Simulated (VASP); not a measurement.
Method: PBEsol GGA, VASP's PBE PAW potentials (set 64) (plane waves; VASP).

The input files of a VASP run:

### KPOINTS
```
K-points
0
Gamma
9 9 9
0 0 0
```

**INCAR**
```
ALGO = Normal
EDIFF = 1E-6
EDIFFG = -0.02
ENCUT = 620
GGA = PS
IBRION = 2
ISIF = 3
ISMEAR = 0
LASPH = .TRUE.
LCHARG = .FALSE.
LREAL = .FALSE.
LWAVE = .FALSE.
NELM = 100
NSW = 40
PREC = Accurate
PSTRESS = 100
SIGMA = 0.05
SYSTEM = KF
```

POSCAR:
```
KF
1.0
  0.0000000000   2.5578602593   2.5578602593
  2.5578602593   0.0000000000   2.5578602593
  2.5578602593   2.5578602593   0.0000000000
K F
1 1
direct
  0.0000000000   0.0000000000   0.0000000000
  0.5000000000   0.5000000000   0.5000000000
```

POTCAR, in this order: K_sv F (PBE.64 set). Program: vasp_std.

Energy and stress use the plane-wave basis of the starting cell.

Q: What does the run give for the energy per atom (σ→0), volume per atom?

A: 
```json
{
 "energy per atom (σ→0)": "-4174 meV/atom",
 "volume_per_atom": "15.50 Å³/atom"
}
```

File OSZICAR:
```
...
DAV:   2    -0.844507975270E+01    0.76417E+00   -0.29444E+00   880   0.177E+01    0.205E+00
DAV:   3    -0.835686150153E+01    0.88218E-01   -0.16846E-01  1444   0.503E+00    0.100E+00
DAV:   4    -0.834512414770E+01    0.11737E-01   -0.54630E-02  1500   0.206E+00    0.869E-01
DAV:   5    -0.834785704949E+01   -0.27329E-02   -0.52249E-03  1292   0.645E-01    0.117E-01
DAV:   6    -0.834785927098E+01   -0.22215E-05   -0.93626E-04  1288   0.336E-01    0.693E-02
DAV:   7    -0.834794430827E+01   -0.85037E-04   -0.10729E-04  1340   0.886E-02    0.426E-03
DAV:   8    -0.834794395883E+01    0.34943E-06   -0.23171E-06   828   0.165E-02
   2 F= -.64135446E+01 E0= -.64135446E+01  d E =-.408721E-01
```

The compound is KF in the rock salt structure. This run relaxes it under an external pressure of 10 GPa, where real KF takes the CsCl structure, so the rock salt form is metastable here. F and E0 in the last line of OSZICAR include the PV term (an enthalpy per cell); the energy per atom leaves it out. Symmetry was kept, so distortions that lower it aren't found.
